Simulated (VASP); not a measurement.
Level of theory: PBE GGA, VASP's PBE PAW potentials (set 64) (plane waves; VASP).

VASP input:

**INCAR**
```
SYSTEM = Ni
PREC = Accurate; ENCUT = 400; LREAL = .False.
LASPH = .True.; KSPACING = 0.16; KGAMMA = .False.
EDIFF = 1E-6; NELM = 100; ALGO = Normal
LMAXMIX = 4
ISMEAR = 1; SIGMA = 0.1
GGA = PE
ISPIN = 2; MAGMOM = 0.8
ISIF = 2
LWAVE = .False.; LCHARG = .False.; LORBIT = 10
```

POSCAR:
```
Ni
1
    0.0000000000     1.7554010000     1.7979990000
    1.7951370000     0.0000000000     1.7979990000
    1.7951370000     1.7554010000     0.0000000000
Ni
1
Direct
  0.0000000000   0.0000000000   0.0000000000
```

POTCAR, in this order: Ni (PBE.64 set). Program: vasp_std.

Gaps are read on the run's mesh, which can miss a band edge.

Problem. What does the run give for the energy per atom (σ→0), cell moment, pressure, band gap (on the k-mesh)?

Solution. 
| Item | Value |
|---|---|
| energy per atom (σ→0) | -5.460 eV/atom |
| cell moment | 0.64 μB |
| band gap (on the k-mesh) | none (metal, semimetal or under 0.01 eV) |
| pressure | -7.75 GPa |

**OSZICAR**
```
...
DAV:   6    -0.585160636935E+01    0.63242E+00   -0.17939E+01151599   0.682E+01    0.641E+00
DAV:   7    -0.547621421171E+01    0.37539E+00   -0.32399E+00152156   0.269E+01    0.181E+00
DAV:   8    -0.546274814292E+01    0.13466E-01   -0.16883E-02209861   0.150E+00    0.948E-01
DAV:   9    -0.546002109093E+01    0.27271E-02   -0.23611E-03211311   0.496E-01    0.250E-01
DAV:  10    -0.545948059584E+01    0.54050E-03   -0.65522E-04209614   0.236E-01    0.362E-02
DAV:  11    -0.545947287224E+01    0.77236E-05   -0.68879E-05182510   0.102E-01    0.283E-02
DAV:  12    -0.545947339045E+01   -0.51821E-06   -0.16525E-06 87073   0.171E-02
   1 F= -.54594734E+01 E0= -.54595228E+01  d E =0.148303E-03  mag=     0.6423
```

The crystal is ferromagnetic fcc Ni with its cell strained to face-centred orthorhombic (Fmmm). The cell was not relaxed at this level. The run is one of a series of settings (KGAMMA = .FALSE., KSPACING = 0.16, KPOINTS file removed against the base run), some of them coarse on purpose.
